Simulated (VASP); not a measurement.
# Al3Ga (Im-3m) in VASP: a series of runs, part 2 of 2

VASP 6.6.1. Earlier steps stand in the parts before.

### 3 Single point, PBE

This run uses another cell than the first one, of 18.92 Å³/atom.

Contents of INCAR:

```
SYSTEM = Al3Ga
  PREC = Accurate
  ENCUT = 500
  EDIFF = 1E-6
  ISMEAR = 0
  SIGMA = 0.1
  LREAL = .FALSE.
  LASPH = .TRUE.
  NELM = 120
  ALGO = Normal
  ISIF = 2
  LWAVE = .FALSE.
  LCHARG = .FALSE.
  GGA = PE
  NBANDS = 19
  GGA_COMPAT = .FALSE.
```

Contents of KPOINTS:

```
Automatic mesh
0
G
  4 4 4
  0 0 0
```

Contents of POSCAR:

```
Al3Ga
1.0
   -2.6645011600      2.6645011600      2.6645011600
    2.6645011600     -2.6645011600      2.6645011600
    2.6645011600      2.6645011600     -2.6645011600
Al Ga
3 1
Direct
    0.0000000000      0.5000000000      0.5000000000
    0.5000000000      0.0000000000      0.5000000000
    0.5000000000      0.5000000000      0.0000000000
    0.0000000000      0.0000000000      0.0000000000
```

Potentials or basis: VASP PAW PBE potentials, release 64 (Al, Ga_d).

Run with:

```
> cat potpaw_PBE.64/Al/POTCAR potpaw_PBE.64/Ga_d/POTCAR > POTCAR
> mpirun -np 1 vasp_std > vasp.out
```

OUTCAR:

```text
SYSTEM = Al3Ga
   PREC = Accurate
   ENCUT = 500
   EDIFF = 1E-6
   ISMEAR = 0
   LREAL = .FALSE.
   LASPH = .TRUE.
   NELM = 120
   ISIF = 2
   GGA = PE

 ion  position               nearest neighbor table
   1  0.000  0.500  0.500-   2 2.66   3 2.66   4 2.66   4 2.66   3 2.66   2 2.66
   2  0.500  0.000  0.500-   1 2.66   3 2.66   4 2.66   3 2.66   4 2.66   1 2.66
   3  0.500  0.500  0.000-   1 2.66   2 2.66   4 2.66   2 2.66   1 2.66   4 2.66
   4  0.000  0.000  0.000-   1 2.66   2 2.66   3 2.66   1 2.66   2 2.66   3 2.66

  LATTYP: Found a body centered cubic cell.
 ALAT       =     5.3290023200

  Lattice vectors:

 A1 = (  -2.6645011600,   2.6645011600,   2.6645011600)
 A2 = (   2.6645011600,  -2.6645011600,   2.6645011600)
 A3 = (   2.6645011600,   2.6645011600,  -2.6645011600)

Analysis of symmetry for initial positions (statically):
=====================================================================
 Subroutine PRICEL returns:
 Original cell was already a primitive cell.

 Routine SETGRP: Setting up the symmetry group for a
 body centered cubic supercell.

 Subroutine GETGRP returns: Found 48 space group operations
 (whereof 48 operations were pure point group operations)
 out of a pool of 48 trial point group operations.

The static configuration has the point symmetry O_h .

Analysis of symmetry for dynamics (positions and initial velocities):
=====================================================================
 Subroutine PRICEL returns:
 Original cell was already a primitive cell.

 Routine SETGRP: Setting up the symmetry group for a
 body centered cubic supercell.

 Subroutine GETGRP returns: Found 48 space group operations
 (whereof 48 operations were pure point group operations)
 out of a pool of 48 trial point group operations.

The dynamic configuration has the point symmetry O_h .

 Subroutine INISYM returns: Found 48 space group operations
 (whereof 48 operations are pure point group operations),
[... 102 lines left out ...]
     AMIX     =   0.40;   BMIX     =  1.00
     AMIX_MAG =   1.60;   BMIX_MAG =  1.00
  volume/ion in A,a.u.               =      18.92       127.66
  Fermi-wavevector in a.u.,A,eV,Ry     =   1.084542  2.049488 16.003607  1.176232
  Thomas-Fermi vector in A             =   2.220635
   LORBIT       =      0    0 simple, 1 ext, 2 COOP (PROOUT), +10 PAW based schemes
   GGA     = PE    functional components
   LHFCALC =     F    Hartree Fock is set to
   AEXX    =    0.0000 exact exchange contribution
   IVDW    =     0    specifies the selected vdW correction
   LEPSILON=     F    determine dielectric tensor
   LRPA    =     F    only Hartree local field effects (RPA)
 non-spin polarized calculation
 Gauss-broadening in eV      SIGMA  =   0.10
  energy-cutoff  :      500.00
  volume of cell :       75.67
 maximum number of plane-waves:      1961
 NGX is ok and might be reduce to    36
   NGX = 17   NGY = 17   NGZ = 17

 number of electron      21.9999989 magnetization

 Free energy of the ion-electron system (eV)
  ---------------------------------------------------
  ext. energy  EPLUGINS =         0.00000000
  ---------------------------------------------------
  free energy    TOTEN  =       -13.04751749 eV

  energy without entropy =      -13.02992783  energy(sigma->0) =      -13.03872266

 E-fermi :   5.9840     XC(G=0):  -9.9709

 val. band max:        5.5377771990   @ k =   0.2500   0.2500   0.0000
 cond. band min:       5.9866620284   @ k =   0.2500   0.0000   0.0000
 fundamental gap:      0.4488848294
 Fermi energy:         5.9840193616

 k-point     1 :       0.0000    0.0000    0.0000
  band No.  band energies     occupation
      1      -8.8235      2.00000
      2      -8.8235      2.00000
      3      -8.7656      2.00000
      4      -8.7656      2.00000
      5      -8.7656      2.00000
      6      -4.2453      2.00000
[... 153 lines left out ...]
      6      -0.4545      2.00000
[... 11 lines left out ...]
     18      12.9390      0.00000
     19      15.7073      0.00000

------------------------ aborting loop because EDIFF is reached ----------------------------------------

  FORCE on cell =-STRESS in cart. coord.  units (eV):
  Direction    XX          YY          ZZ          XY          YZ          ZX
  --------------------------------------------------------------------------------------
  -------------------------------------------------------------------------------------
  Total        1.1176945      1.1176945      1.1176945      0.0000000     -0.0000000     -0.0000000
  in kB       23.6660592     23.6660592     23.6660592      0.0000000     -0.0000000     -0.0000000
  external PRESSURE =      23.6660592 kB  Pullay stress =       0.0000000 kB

 VOLUME and BASIS-vectors are now :
 -----------------------------------------------------------------------------
  energy-cutoff  :      500.00
  volume of cell :       75.67
      direct lattice vectors                 reciprocal lattice vectors
    -2.664501160  2.664501160  2.664501160     0.000000000  0.187652386  0.187652386
     2.664501160 -2.664501160  2.664501160     0.187652386  0.000000000  0.187652386
     2.664501160  2.664501160 -2.664501160     0.187652386  0.187652386  0.000000000

 POSITION                                       TOTAL-FORCE (eV/Angst)
 -----------------------------------------------------------------------------------
      2.66450      0.00000      0.00000         0.000000      0.000000     -0.000000
      0.00000      2.66450      0.00000        -0.000000     -0.000000      0.000000
      0.00000      0.00000      2.66450        -0.000000     -0.000000      0.000000
      0.00000      0.00000      0.00000        -0.000000      0.000000     -0.000000
 -----------------------------------------------------------------------------------
    total drift:                                0.000000     -0.000000     -0.000000

  FREE ENERGIE OF THE ION-ELECTRON SYSTEM (eV)
  ---------------------------------------------------
  free  energy   TOTEN  =       -13.0475174897 eV

  energy  without entropy=      -13.0299278326  energy(sigma->0) =      -13.03872266
```

stdout:

```text
POSCAR found type information on POSCAR AlGa
 POSCAR found :  2 types and       4 ions
 scaLAPACK will be used
 LDA part: xc-table for (Slater+PW92), standard interpolation
 POSCAR, INCAR and KPOINTS ok, starting setup
 FFT: planning ... GRIDC
 FFT: planning ... GRID_SOFT
 FFT: planning ... GRID
 WAVECAR not read
 entering main loop
```

It took 12 s on 1 thread of Intel Xeon (Emerald Rapids), shared host; peak memory 0.2 GiB.

Results:

```
Free energy            : -13.0475 eV
Pressure               : 2.4 GPa
Band gap on the k mesh : zero (bands 11 and 12 overlap by 3.44 eV)
```

Caveat: the k points lie up to 0.42 Å⁻¹ apart, too coarse for converged energies and pressures of a metal.

The gap in the log of VASP goes by the Fermi energy; the results here count the filled bands.